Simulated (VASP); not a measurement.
A VASP calculation is set up with these files.

### INCAR
```
SYSTEM = SnSe2
PREC = Accurate
ENCUT = 400
EDIFF = 1E-6
NELM = 100
ALGO = Normal
LREAL = .FALSE.
LASPH = .TRUE.
ISMEAR = -1
SIGMA = 0.8
GGA = PE
LMAXMIX = 4
LWAVE = .FALSE.
LCHARG = .FALSE.
ISIF = 2
```

### KPOINTS
```
Automatic mesh
0
Gamma
5 5 3
0 0 0
```

**POSCAR**
```
SnSe2
1
    1.9431000000    -3.3655480000     0.0000000000
    1.9431000000     3.3655480000     0.0000000000
    0.0000000000     0.0000000000     6.2628000000
Sn Se
1 2
Direct
  0.0000000000   0.0000000000   0.0000000000
  0.3333330000   0.6666670000   0.2500000000
  0.6666670000   0.3333330000   0.7500000000
```

POTCAR, in this order: Sn_d Se (PBE.64 set). Program: vasp_std.

Output

**standard output**
```
 POSCAR found type information on POSCAR SnSe
 POSCAR found :  2 types and       3 ions
 Reading from existing POTCAR
 Reading from existing POTCAR
 LDA part: xc-table for (Slater+PW92), standard interpolation
 POSCAR, INCAR and KPOINTS ok, starting setup
 WAVECAR not read
 entering main loop
       N       E                     dE             d eps       ncg     rms          rms(c)
DAV:   1     0.171438442736E+03    0.17144E+03   -0.10708E+04   408   0.144E+03
DAV:   2     0.529669487828E+01   -0.16614E+03   -0.16335E+03   449   0.342E+02
DAV:   3    -0.126579409237E+02   -0.17955E+02   -0.17388E+02   523   0.111E+02
DAV:   4    -0.131509888833E+02   -0.49305E+00   -0.49009E+00   476   0.201E+01
DAV:   5    -0.131644904153E+02   -0.13502E-01   -0.13363E-01   601   0.312E+00    0.457E+00
DAV:   6    -0.130254354667E+02    0.13905E+00   -0.33326E-01   601   0.600E+00    0.293E+00
DAV:   7    -0.130163243249E+02    0.91111E-02   -0.98372E-02   496   0.213E+00    0.785E-01
DAV:   8    -0.130164781629E+02   -0.15384E-03   -0.80295E-03   506   0.942E-01    0.204E-01
DAV:   9    -0.130167811309E+02   -0.30297E-03   -0.10039E-03   440   0.224E-01    0.662E-02
DAV:  10    -0.130167993027E+02   -0.18172E-04   -0.14293E-04   572   0.769E-02    0.222E-02
DAV:  11    -0.130168261670E+02   -0.26864E-04   -0.10532E-04   438   0.403E-02    0.599E-03
DAV:  12    -0.130168343032E+02   -0.81362E-05   -0.76980E-05   440   0.107E-02    0.462E-03
DAV:  13    -0.130168417206E+02   -0.74174E-05   -0.72778E-05   338   0.748E-03    0.154E-03
DAV:  14    -0.130168480980E+02   -0.63773E-05   -0.62388E-05   246   0.224E-03    0.548E-04
DAV:  15    -0.130168530999E+02   -0.50019E-05   -0.49190E-05   235   0.147E-03    0.292E-04
DAV:  16    -0.130168568193E+02   -0.37194E-05   -0.36874E-05   240   0.115E-03    0.152E-04
DAV:  17    -0.130168594642E+02   -0.26449E-05   -0.26178E-05   224   0.760E-04    0.445E-05
DAV:  18    -0.130168612872E+02   -0.18231E-05   -0.18096E-05   216   0.423E-04    0.432E-05
DAV:  19    -0.130168625118E+02   -0.12246E-05   -0.12188E-05   213   0.346E-04    0.211E-05
DAV:  20    -0.130168633258E+02   -0.81400E-06   -0.81088E-06   213   0.216E-04

 -----------------------------------------------------------------------------
|                                                                             |
|               ----> ADVICE to this user running VASP <----                  |
|                                                                             |
|     Your highest band is occupied at some k-points! Unless you are          |
|     performing a calculation for an insulator or semiconductor, without     |
|     unoccupied bands, you have included TOO FEW BANDS!! Please increase     |
|     the parameter NBANDS in file INCAR to ensure that the highest band      |
|     is unoccupied at all k-points. It is always recommended to include      |
|     a few unoccupied bands to accelerate the convergence of                 |
|     molecular-dynamics runs (even for insulators or semiconductors),        |
|     since the presence of unoccupied bands improves wavefunction            |
|     prediction and helps to suppress 'band-crossings'.                      |
|                                                                             |
 -----------------------------------------------------------------------------

   1 F= -.13016863E+02 E0= -.11646119E+02  d E =-.274149E+01
```

**OUTCAR**
```
------------------------ aborting loop because EDIFF is reached ----------------------------------------
  FORCE on cell =-STRESS in cart. coord.  units (eV):
  Direction    XX          YY          ZZ          XY          YZ          ZX
  --------------------------------------------------------------------------------------
  Total        3.0097275      3.0097277      2.8676859      0.0000000      0.0000000     -0.0000000
  in kB       58.8692203     58.8692229     56.0909359      0.0000000      0.0000000     -0.0000000
  external PRESSURE =      57.9431264 kB  Pullay stress =       0.0000000 kB
  volume of cell :       81.91
      direct lattice vectors                 reciprocal lattice vectors
     1.943100000 -3.365548000  0.000000000     0.257320776 -0.148564216  0.000000000
     1.943100000  3.365548000  0.000000000     0.257320776  0.148564216  0.000000000
     0.000000000  0.000000000  6.262800000     0.000000000  0.000000000  0.159672990
 POSITION                                       TOTAL-FORCE (eV/Angst)
 -----------------------------------------------------------------------------------
      0.00000      0.00000      0.00000         0.000000      0.000000      0.000000
      1.94310      1.12185      1.56570        -0.000000      0.000000      0.823466
      1.94310     -1.12185      4.69710        -0.000000     -0.000000     -0.823466
 -----------------------------------------------------------------------------------
    total drift:                                0.000000      0.000000      0.000000
  FREE ENERGIE OF THE ION-ELECTRON SYSTEM (eV)
  ---------------------------------------------------
  free  energy   TOTEN  =       -13.0168633258 eV

  energy  without entropy=      -10.2753751310  energy(sigma->0) =      -11.64611923
```
(Selected blocks of OUTCAR.)

From input and log, find the fault in this run and mend it.

The cause: SIGMA is far too large. The run ends without an error. Against the sound run, the energy per atom (σ→0) rises by 0.057 eV/atom; the pressure goes up by 4.62 GPa; the largest force rises by 0.676 eV/Å. To mend it, set ISMEAR = 0, set SIGMA = 0.05.

The mended run (PBE GGA, plane waves, VASP's PBE PAW potentials (set 64)) converges, and its OSZICAR ends with
```
   1 F= -.11816964E+02 E0= -.11816964E+02  d E =-.442393E-11
```

The compound is SnSe2 in the 1T layered structure. The cell was not relaxed at this level. VASP's warning that the highest band is occupied came from the broad smearing in the faulty run: the mended run has the same 17 bands and gives no such warning.
